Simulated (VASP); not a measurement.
A 63-atom supercell of ZnS (zinc blende) holds Zn vacancy in charge state -2. It is relaxed twice, with the total moment held at 0 and at 2 μB. Calculation: PBE GGA, VASP's PBE PAW potentials (set 64) (plane waves; VASP 6.6.1). Settings: PREC = Normal, LREAL = Auto, ISYM = 0, NELECT = 566.0, EDIFF = 1E-5, 400 eV cut-off, 1×1×1 Γ-centred mesh, Gaussian smearing of 0.050 eV, potentials Zn S.

The cell is charged, with a uniform compensating background. The supercell is sampled at Γ alone, which is coarse: total energies, pressure and levels can be off, energies of defects by several tenths of an eV.

Q: Which spin state lies lower, and by how much?

A: The state with 0 μB lies lower, by 1.86 eV.

The cell is a supercell with a defect, built from ZnS (zinc blende).
